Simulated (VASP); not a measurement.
All values below come from vdW-DF2, VASP's PBE PAW potentials (set 64) (plane waves; VASP).

The input files of a VASP run:

### POSCAR
```
MoSe2
1
    1.6356786006    -2.8330788555    -0.0000000000
    1.6356786006     2.8330788555    -0.0000000000
   -0.0000000000     0.0000000000    12.9449809172
Mo Se
2 4
Direct
  0.3333330000   0.6666670000   0.2500000000
  0.6666670000   0.3333330000   0.7500000000
  0.3333330000   0.6666670000   0.8788046314
  0.6666670000   0.3333330000   0.3788046314
  0.6666670000   0.3333330000   0.1211953686
  0.3333330000   0.6666670000   0.6211953686
```

KPOINTS:
```
Automatic mesh
0
Gamma
7 7 2
0 0 0
```

**INCAR**
```
! general
SYSTEM   = MoSe2
PREC     = Accurate
ENCUT    = 520
LREAL    = F
LASPH    = T

! electronic loop
EDIFF    = 1E-6
NELM     = 100
ALGO     = Normal
LMAXMIX  = 4

! smearing
ISMEAR   = 0
SIGMA    = 0.05

! functional
GGA      = ML
LUSE_VDW = T
AGGAC    = 0.0
ZAB_VDW  = -1.8867

! ions
IBRION   = 2
NSW      = 60
ISIF     = 3
EDIFFG   = -0.02

! output
LWAVE    = F
LCHARG   = F
```

POTCAR, in this order: Mo_sv Se (PBE.64 set). Program: vasp_std.

Energy and stress use the plane-wave basis of the starting cell.

**Question.** What does the run give for the energy per atom (σ→0), volume per atom?

**Answer.** 
```yaml
energy per atom (σ→0): -3.893 eV/atom
volume_per_atom: 23.41 Å^3/atom
```

**OSZICAR**
```
...
DAV:   2    -0.233681480026E+02    0.92870E-02   -0.18655E-01  1159   0.234E+00    0.604E-01
DAV:   3    -0.233587369480E+02    0.94111E-02   -0.51952E-02  1150   0.920E-01    0.165E-01
DAV:   4    -0.233581187787E+02    0.61817E-03   -0.58380E-03  1023   0.408E-01    0.678E-02
DAV:   5    -0.233581388420E+02   -0.20063E-04   -0.29822E-04  1422   0.747E-02    0.569E-02
DAV:   6    -0.233581248960E+02    0.13946E-04   -0.68117E-05  1257   0.405E-02    0.907E-03
DAV:   7    -0.233581224850E+02    0.24110E-05   -0.12327E-05  1118   0.176E-02    0.318E-03
DAV:   8    -0.233581227102E+02   -0.22521E-06   -0.58331E-07   615   0.354E-03
  13 F= -.23358123E+02 E0= -.23358123E+02  d E =-.790930E-02
```

The compound is MoSe2 in the 2H layered structure. This run relaxes it. Symmetry was kept, so distortions that lower it aren't found. The starting cell is far from relaxed at this level: its volume grows from 119.97 to 140.46 Å^3 in the run.
